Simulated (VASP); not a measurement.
# IrS2 (Fm-3m) in VASP: single point with PBE+U

Aim: the single point of IrS2 with PBE+U.

Everything below comes from runs of VASP 6.6.1. Logs are shortened: lines on timing, memory, paths and dates and some standing lists are left out, and cuts for length are marked.

## Step 1: The cell of the first run

Symmetry: Fm-3m, No. 225, cubic system. The conventional cell has a = 5.932 Å, b = 5.932 Å, c = 5.932 Å, α = 90.00°, β = 90.00°, γ = 90.00°. Ir (site symmetry m-3m) has 8 S at 2.57 Å within 3.4 Å. S (site symmetry -43m) has 4 Ir at 2.57 Å and 6 S at 2.97 Å within 3.4 Å.

## Step 2: Single point, PBE+U, collinear spin

Input file INCAR:

```
PREC = Accurate
ENCUT = 500
EDIFF = 1E-6
ISMEAR = 0
SIGMA = 0.05
LREAL = F
LASPH = T
NELM = 200
ALGO = Normal
ISIF = 2
LWAVE = F
LCHARG = F
ISPIN = 2
MAGMOM = 5 0 0
LORBIT = 11
LMAXMIX = 4
LDAU = T
LDAUTYPE = 2
LDAUL = 2 -1
LDAUU = 2 0
LDAUJ = 0 0
LDAUPRINT = 1
GGA = PE
NBANDS = 22
GGA_COMPAT = F
```

Input file KPOINTS:

```
regular mesh
0
Gamma
  6 6 6
```

Input file POSCAR:

```
IrS2
1.0
    0.0000000000      2.9659919000      2.9659919000
    2.9659919000      0.0000000000      2.9659919000
    2.9659919000      2.9659919000      0.0000000000
Ir S
1 2
Direct
    0.0000000000      0.0000000000      0.0000000000
    0.2500000000      0.2500000000      0.2500000000
    0.7500000000      0.7500000000      0.7500000000
```

Potentials or basis: VASP PAW PBE potentials, release 64 (Ir, S).

The run is started by

```sh
> cat potpaw_PBE.64/Ir/POTCAR potpaw_PBE.64/S/POTCAR > POTCAR
> mpirun -np 1 vasp_std > vasp.out
```

OUTCAR:

```text
PREC = Accurate
   ENCUT = 500
   EDIFF = 1E-6
   ISMEAR = 0
   LREAL = F
   LASPH = T
   NELM = 200
   ISIF = 2
   ISPIN = 2
   LORBIT = 11
   GGA = PE

 ion  position               nearest neighbor table
   1  0.000  0.000  0.000-   3 2.57   3 2.57   3 2.57   2 2.57   2 2.57   2 2.57   3 2.57   2 2.57

   2  0.250  0.250  0.250-   1 2.57   1 2.57   1 2.57   1 2.57
   3  0.750  0.750  0.750-   1 2.57   1 2.57   1 2.57   1 2.57

  LATTYP: Found a face centered cubic cell.
 ALAT       =     5.9319838000

  Lattice vectors:

 A1 = (   0.0000000000,   2.9659919000,   2.9659919000)
 A2 = (   2.9659919000,   0.0000000000,   2.9659919000)
 A3 = (   2.9659919000,   2.9659919000,   0.0000000000)

Analysis of symmetry for initial positions (statically):
=====================================================================
 Subroutine PRICEL returns:
 Original cell was already a primitive cell.

 Routine SETGRP: Setting up the symmetry group for a
 face centered cubic supercell.

 Subroutine GETGRP returns: Found 48 space group operations
 (whereof 48 operations were pure point group operations)
 out of a pool of 48 trial point group operations.

The static configuration has the point symmetry O_h .

Analysis of symmetry for dynamics (positions and initial velocities):
=====================================================================
 Subroutine PRICEL returns:
 Original cell was already a primitive cell.

 Routine SETGRP: Setting up the symmetry group for a
 face centered cubic supercell.

 Subroutine GETGRP returns: Found 48 space group operations
 (whereof 48 operations were pure point group operations)
 out of a pool of 48 trial point group operations.

The dynamic configuration has the point symmetry O_h .

Analysis of structural, dynamic, and magnetic symmetry:
=====================================================================
 Subroutine PRICEL returns:
 Original cell was already a primitive cell.

 Routine SETGRP: Setting up the symmetry group for a
 face centered cubic supercell.

 Subroutine GETGRP returns: Found 48 space group operations
 (whereof 48 operations were pure point group operations)
 out of a pool of 48 trial point group operations.

The overall configuration has the point symmetry O_h .

 Subroutine INISYM returns: Found 48 space group operations
 (whereof 48 operations are pure point group operations),
 and found     1 'primitive' translations

----------------------------------------------------------------------------------------

                                     Primitive cell

  volume of cell :      52.1843

  direct lattice vectors                    reciprocal lattice vectors
     0.000000000  2.965991900  2.965991900    -0.168577669  0.168577669  0.168577669
     2.965991900  0.000000000  2.965991900     0.168577669 -0.168577669  0.168577669
     2.965991900  2.965991900  0.000000000     0.168577669  0.168577669 -0.168577669

  length of vectors
     4.194545971  4.194545971  4.194545971     0.291985087  0.291985087  0.291985087

  position of ions in fractional coordinates (direct lattice)
     0.000000000  0.000000000  0.000000000
     0.250000000  0.250000000  0.250000000
     0.750000000  0.750000000  0.750000000

  ion indices of the primitive-cell ions
   primitive index   ion index
                 1           1
                 2           2
                 3           3

----------------------------------------------------------------------------------------

 KPOINTS: regular mesh

[... 70 lines left out ...]
   NUPDOWN=      -1.0000    fix difference up-down
   EMIN   =  10.00;   EMAX   =-10.00  energy-range for DOS
   EFERMI =   0.00;   METHOD = LEGACY
   ISMEAR =     0;   SIGMA  =   0.05  broadening in eV -4-tet -1-fermi 0-gaus
   EFERMI_NEDOS =   21; number of points for ismear=-14 and -15
   IALGO  =     38    algorithm
   IMIX   =      4    mixing-type and parameters
     AMIX     =   0.40;   BMIX     =  1.00
     AMIX_MAG =   1.60;   BMIX_MAG =  1.00
  volume/ion in A,a.u.               =      17.39       117.39
  Fermi-wavevector in a.u.,A,eV,Ry     =   1.208652  2.284021 19.875933  1.460840
  Thomas-Fermi vector in A             =   2.344253
   LORBIT       =     11    0 simple, 1 ext, 2 COOP (PROOUT), +10 PAW based schemes
 LDA+U is selected, type is set to LDAUTYPE =  2
   angular momentum for each species LDAUL =     2   -1
   U (eV)           for each species LDAUU =   2.0  0.0
   J (eV)           for each species LDAUJ =   0.0  0.0
   GGA     = PE    functional components
   LHFCALC =     F    Hartree Fock is set to
   AEXX    =    0.0000 exact exchange contribution
   IVDW    =     0    specifies the selected vdW correction
   LEPSILON=     F    determine dielectric tensor
   LRPA    =     F    only Hartree local field effects (RPA)
 spin polarized calculation
 Gauss-broadening in eV      SIGMA  =   0.05
  energy-cutoff  :      500.00
  volume of cell :       52.18
 maximum number of plane-waves:      1363
 NGX is ok and might be reduce to    32
   NGX = 15   NGY = 15   NGZ = 15

 number of electron      20.9999998 magnetization       0.0005340

atom =   1  type =  1  l = 2

 onsite density matrix

spin component  1

  0.6255  0.0000  0.0000  0.0000 -0.0000
  0.0000  0.6255 -0.0000  0.0000 -0.0000
  0.0000 -0.0000  0.8499 -0.0000  0.0000
  0.0000  0.0000 -0.0000  0.6255  0.0000
 -0.0000 -0.0000  0.0000  0.0000  0.8499

spin component  2

  0.6255  0.0000  0.0000  0.0000 -0.0000
  0.0000  0.6255 -0.0000  0.0000 -0.0000
  0.0000 -0.0000  0.8499 -0.0000  0.0000
  0.0000  0.0000 -0.0000  0.6255  0.0000
 -0.0000 -0.0000  0.0000  0.0000  0.8499

 occupancies and eigenvectors

  o =  0.6255  v =  0.0000  0.0000  0.0000  0.0000  0.0000  1.0000  0.0000  0.0000  0.0000  0.0000      0.0000  0.0000  0.0000  0.0000  0.0000  0.0000  0.0000  0.0000  0.0000  0.0000
  o =  0.6255  v =  0.0000  0.0000  0.0000  0.0000  0.0000  0.0000 -0.2277 -0.0000  0.9737  0.0000      0.0000  0.0000  0.0000  0.0000  0.0000  0.0000  0.0000  0.0000  0.0000  0.0000
  o =  0.6255  v =  0.0000  0.0000  0.0000  0.0000  0.0000  0.0000 -0.9737 -0.0000 -0.2277  0.0000      0.0000  0.0000  0.0000  0.0000  0.0000  0.0000  0.0000  0.0000  0.0000  0.0000
  o =  0.6255  v =  1.0000  0.0000  0.0000  0.0000  0.0000  0.0000  0.0000  0.0000  0.0000  0.0000      0.0000  0.0000  0.0000  0.0000  0.0000  0.0000  0.0000  0.0000  0.0000  0.0000
  o =  0.6255  v =  0.0000 -0.9743 -0.0000 -0.2252  0.0000  0.0000  0.0000  0.0000  0.0000  0.0000      0.0000  0.0000  0.0000  0.0000  0.0000  0.0000  0.0000  0.0000  0.0000  0.0000
  o =  0.6255  v =  0.0000  0.2252  0.0000 -0.9743 -0.0000  0.0000  0.0000  0.0000  0.0000  0.0000      0.0000  0.0000  0.0000  0.0000  0.0000  0.0000  0.0000  0.0000  0.0000  0.0000
  o =  0.8499  v =  0.0000  0.0000  0.0000  0.0000  0.0000  0.0000 -0.0000  0.9999 -0.0000 -0.0153      0.0000  0.0000  0.0000  0.0000  0.0000  0.0000  0.0000  0.0000  0.0000  0.0000
  o =  0.8499  v =  0.0000  0.0000  0.0000  0.0000  0.0000  0.0000  0.0000  0.0153 -0.0000  0.9999      0.0000  0.0000  0.0000  0.0000  0.0000  0.0000  0.0000  0.0000  0.0000  0.0000
  o =  0.8499  v =  0.0000 -0.0000  0.9999  0.0000 -0.0159  0.0000  0.0000  0.0000  0.0000  0.0000      0.0000  0.0000  0.0000  0.0000  0.0000  0.0000  0.0000  0.0000  0.0000  0.0000
  o =  0.8499  v =  0.0000 -0.0000 -0.0159  0.0000 -0.9999  0.0000  0.0000  0.0000  0.0000  0.0000      0.0000  0.0000  0.0000  0.0000  0.0000  0.0000  0.0000  0.0000  0.0000  0.0000

 number of electron      20.9999998 magnetization      -0.0000031

 Free energy of the ion-electron system (eV)
  ---------------------------------------------------
  ext. energy  EPLUGINS =         0.00000000
  ---------------------------------------------------
  free energy    TOTEN  =       -14.92346584 eV

  energy without entropy =      -14.92343411  energy(sigma->0) =      -14.92344997

 E-fermi :   7.3673     XC(G=0): -11.0612

 val. band max:        7.2596299874   @ k =  -0.3333   0.5000   0.1667
 cond. band min:       7.4847357554   @ k =   0.5000   0.3333   0.1667
 fundamental gap:      0.2251057680
 Fermi energy:         7.3672643152

 spin component 1

 k-point     1 :       0.0000    0.0000    0.0000
  band No.  band energies     occupation
      1      -8.7750      1.00000
      2      -4.2441      1.00000
      3       0.3779      1.00000
      4       0.3779      1.00000
      5       0.3779      1.00000
      6       3.8655      1.00000
[... 389 lines left out ...]
     21      20.2601      0.00000
     22      20.6897      0.00000
 Fermi energy:         7.3672643152

 spin component 2

 k-point     1 :       0.0000    0.0000    0.0000
  band No.  band energies     occupation
      1      -8.7750      1.00000
      2      -4.2442      1.00000
      3       0.3779      1.00000
      4       0.3779      1.00000
      5       0.3779      1.00000
      6       3.8656      1.00000
[... 389 lines left out ...]
     21      20.2601      0.00000
     22      20.6895      0.00000

------------------------ aborting loop because EDIFF is reached ----------------------------------------

  FORCE on cell =-STRESS in cart. coord.  units (eV):
  Direction    XX          YY          ZZ          XY          YZ          ZX
  --------------------------------------------------------------------------------------
  -------------------------------------------------------------------------------------
  Total       -2.3899178     -2.3899178     -2.3899178      0.0000000     -0.0000000     -0.0000000
  in kB      -73.3759380    -73.3759380    -73.3759380      0.0000000     -0.0000000     -0.0000000
  external PRESSURE =     -73.3759380 kB  Pullay stress =       0.0000000 kB

 VOLUME and BASIS-vectors are now :
 -----------------------------------------------------------------------------
  energy-cutoff  :      500.00
  volume of cell :       52.18
      direct lattice vectors                 reciprocal lattice vectors
     0.000000000  2.965991900  2.965991900    -0.168577669  0.168577669  0.168577669
     2.965991900  0.000000000  2.965991900     0.168577669 -0.168577669  0.168577669
     2.965991900  2.965991900  0.000000000     0.168577669  0.168577669 -0.168577669

 POSITION                                       TOTAL-FORCE (eV/Angst)
 -----------------------------------------------------------------------------------
      0.00000      0.00000      0.00000         0.000000     -0.000000      0.000000
      1.48300      1.48300      1.48300         0.000000      0.000000      0.000000
      4.44899      4.44899      4.44899        -0.000000     -0.000000     -0.000000
 -----------------------------------------------------------------------------------
    total drift:                                0.000000     -0.000000      0.000000

  FREE ENERGIE OF THE ION-ELECTRON SYSTEM (eV)
  ---------------------------------------------------
  free  energy   TOTEN  =       -14.9234658366 eV

  energy  without entropy=      -14.9234341121  energy(sigma->0) =      -14.92344997

 total charge

# of ion       s       p       d       tot
------------------------------------------
    1        0.522   0.536   7.096   8.154
    2        1.411   2.152   0.000   3.563
    3        1.411   2.152   0.000   3.563
--------------------------------------------------
tot          3.344   4.839   7.096  15.279

 magnetization (x)

# of ion       s       p       d       tot
------------------------------------------
    1        0.000   0.000   0.000   0.000
    2        0.000  -0.000   0.000  -0.000
    3        0.000  -0.000   0.000  -0.000
--------------------------------------------------
tot          0.000  -0.000   0.000   0.000
```

Wall time 64 s (1 thread of Intel Xeon 8481C, shared host); peak memory 0.21 GiB.

Results:

```
Free energy                                           : -14.9235 eV
Pressure                                              : -7.3 GPa
Net moment                                            : 0.00 μB per cell
Valence electrons inside the program's atomic spheres : Ir 8.15; S 3.56
```

Eigenvalues of the final occupation matrices:
```csv
site,spin,trace,eigenvalues
site 1 d,1,3.58,0.63 0.63 0.63 0.85 0.85
site 1 d,2,3.58,0.63 0.63 0.63 0.85 0.85
```

Caveat: the cell stands under tension; spin-orbit coupling is left out, which moves the levels of the heavy elements.
